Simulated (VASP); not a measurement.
# LaBi: single point with PBEsol

The system is LaBi.

```xyz
4
Lattice="4.6545 0.0000 0.0000 -2.3273 4.0310 0.0000 0.0000 0.0000 8.1405" Properties=species:S:1:pos:R:3 pbc="T T T"
La    0.0000    0.0000    0.0000
La    0.0000    0.0000    4.0702
Bi    0.0000    2.6873    2.0351
Bi    2.3273    1.3437    6.1054
```

- Program: VASP 6.6.1
- Task: single point
- Functional: PBEsol
- Potentials or basis: VASP PAW PBE potentials, release 64 (La, Bi_d)
- Cutoff: 520 eV
- k mesh: 6 × 6 × 2
- Occupations: gaussian, width 0.001 eV
- Spin: no spin polarisation

```json
{"Pressure": "-2.1 GPa", "Band gap on the k mesh": "zero (band 26 reaches 6.44 eV, above the bottom of band 27 at 6.04 eV)"}
```

Levels at points of the mesh, in eV from the Fermi level:
| k point | band 22 | band 23 | band 24 | band 25 | band 26 | band 27 | band 28 | band 29 | band 30 | band 31 |
| --- | --- | --- | --- | --- | --- | --- | --- | --- | --- | --- |
| (0.00, 0.00, 0.00) | -1.26 | -1.26 | -0.05 | 0.11 | 0.38 | 0.38 | 1.45 | 1.45 | 1.55 | 1.57 |
| (0.50, 0.00, 0.00) | -1.93 | -1.41 | -1.29 | -0.80 | -0.13 | -0.01 | 1.54 | 1.72 | 1.78 | 1.80 |
| (0.00, 0.00, 0.50) | -1.97 | -0.67 | -0.67 | -0.67 | -0.67 | 1.17 | 1.17 | 1.69 | 1.69 | 1.69 |
| (0.50, 0.00, 0.50) | -2.41 | -1.18 | -1.18 | -0.87 | -0.87 | 0.88 | 0.88 | 1.75 | 1.75 | 1.81 |

Wall time 45 s on 1 thread of Intel(R) Xeon(R) 6975P-C (Granite Rapids) (shared host), peak memory 0.29 GiB.

Caveat: the k points lie up to 0.39 Å⁻¹ apart; the PAW data sets were made with another functional, which shifts forces and pressure a little; spin-orbit coupling is left out, which moves the levels of the heavy elements.
